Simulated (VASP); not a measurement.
Computed with rev-vdW-DF2, VASP's PBE PAW potentials (set 64) (plane waves; VASP).

VASP ran on this input.

### KPOINTS
```
k-points along high-symmetry lines
10
Line-mode
Reciprocal
  0.000000   0.000000   0.000000 ! GAMMA
  0.000000   0.500000   0.000000 ! X

  0.000000   0.500000   0.000000 ! X
  0.500000   0.500000   0.000000 ! M

  0.500000   0.500000   0.000000 ! M
  0.000000   0.000000   0.000000 ! GAMMA

  0.000000   0.000000   0.000000 ! GAMMA
  0.000000   0.000000   0.500000 ! Z

  0.000000   0.000000   0.500000 ! Z
  0.000000   0.500000   0.500000 ! R

  0.000000   0.500000   0.500000 ! R
  0.500000   0.500000   0.500000 ! A

  0.500000   0.500000   0.500000 ! A
  0.000000   0.000000   0.500000 ! Z

  0.000000   0.500000   0.000000 ! X
  0.000000   0.500000   0.500000 ! R

  0.500000   0.500000   0.000000 ! M
  0.500000   0.500000   0.500000 ! A
```

### POSCAR
```
PbO2
1
    5.0248020055     0.0000000000     0.0000000000
    0.0000000000     5.0248020055     0.0000000000
    0.0000000000     0.0000000000     3.4501169221
Pb O
2 4
Direct
  0.0000000000   0.0000000000   0.0000000000
  0.5000000000   0.5000000000   0.5000000000
  0.3073757315   0.3073757315   0.0000000000
  0.8073757315   0.1926242685   0.5000000000
  0.1926242685   0.8073757315   0.5000000000
  0.6926242685   0.6926242685   0.0000000000
```

### INCAR
```
! general
SYSTEM   = PbO2
PREC     = Accurate
ENCUT    = 520   ! plane-wave cut-off (eV)
LREAL    = F   ! projection in real space or not
LASPH    = T
ICHARG   = 11   ! fixed density

! electronic loop
EDIFF    = 1E-7
NELM     = 100
ALGO     = Normal   ! blocked Davidson
LMAXMIX  = 4   ! l cut-off of mixed one-centre charges

! smearing
ISMEAR   = 0
SIGMA    = 0.05   ! width (eV)

! functional
GGA      = MK
LUSE_VDW = T
AGGAC    = 0.0
PARAM1   = 0.1234568
PARAM2   = 0.7114
ZAB_VDW  = -1.8867

! output
LWAVE    = F
LCHARG   = F
LORBIT   = 11   ! lm-projected
```

POTCAR, in this order: Pb_d O (PBE.64 set). Program: vasp_std. Read from the step before: CHGCAR.

The run wrote:

OSZICAR:
```
       N       E                     dE             d eps       ncg     rms          rms(c)
DAV:   1     0.679764386708E+03    0.67976E+03   -0.26462E+04  5587   0.204E+03
DAV:   2     0.716028526045E+02   -0.60816E+03   -0.58953E+03  6064   0.553E+02
DAV:   3    -0.166582810851E+02   -0.88261E+02   -0.86186E+02  7229   0.227E+02
DAV:   4    -0.205745764056E+02   -0.39163E+01   -0.38894E+01  6659   0.504E+01
DAV:   5    -0.207412443476E+02   -0.16667E+00   -0.16662E+00  7695   0.103E+01
DAV:   6    -0.207465163138E+02   -0.52720E-02   -0.52718E-02  7317   0.169E+00
DAV:   7    -0.207467000346E+02   -0.18372E-03   -0.18372E-03  7946   0.261E-01
DAV:   8    -0.207467016111E+02   -0.15765E-05   -0.15768E-05  7324   0.269E-02
DAV:   9    -0.207467016395E+02   -0.28320E-07   -0.27944E-07  5774   0.388E-03
   1 F= -.20746702E+02 E0= -.20746012E+02  d E =-.137846E-02
```

File OUTCAR:
```
 val. band max:        3.7333111190   @ k =   0.0000   0.0000   0.1111

 cond. band min:       3.7678008351   @ k =   0.1111   0.1111   0.0000



 k-point     1 :       0.0000    0.0000    0.0000
  band No.  band energies     occupation
      1     -14.2207      2.00000
      2     -14.1588      2.00000
      3     -12.5358      2.00000
      4     -12.5358      2.00000
      5     -11.7044      2.00000
      6     -11.5262      2.00000
      7     -11.4920      2.00000
      8     -11.4920      2.00000
      9     -11.3363      2.00000
     10     -11.2347      2.00000
     11     -11.2033      2.00000
     12     -11.1759      2.00000
     13     -11.1759      2.00000
     14      -9.1440      2.00000
     15      -4.2088      2.00000
     16       0.5132      2.00000
     17       0.6044      2.00000
     18       0.6044      2.00000
     19       1.6468      2.00000
     20       1.7629      2.00000
     21       2.0745      2.00000
     22       3.0288      2.00000
     23       3.1410      2.00000
     24       3.1410      2.00000
     25       3.2144      2.00000
     26       3.2144      2.00000
     27       3.8566      0.00170
     28       7.7120      0.00000
     29       9.4757      0.00000
     30       9.4757      0.00000
     31      13.2000      0.00000

 k-point     2 :       0.0000    0.0556    0.0000
  band No.  band energies     occupation
      1     -14.2128      2.00000
      2     -14.1535      2.00000
      3     -12.5748      2.00000
      4     -12.5537      2.00000
      5     -11.6618      2.00000
      6     -11.5205      2.00000
      7     -11.4915      2.00000
      8     -11.4915      2.00000
      9     -11.3350      2.00000
     10     -11.2300      2.00000
     11     -11.2040      2.00000
     12     -11.1764      2.00000
     13     -11.1764      2.00000
     14      -9.1552      2.00000
     15      -4.1897      2.00000
     16       0.4554      2.00000
     17       0.5240      2.00000
     18       0.6180      2.00000
...
```

The density is held fixed in this step, so its total energy and stress have no physical meaning. Unless said otherwise, spin-orbit coupling is left out, though it shifts the bands of the heavy elements here.

The compound is PbO2 in the rutile structure. It was relaxed first. The band edges printed above are the extremes over the sampled points only, ten per segment of the path. The tiny gap between them doesn't show that the compound is a semiconductor at this level: bands may cross between these points or off the path, which would make it a semimetal.
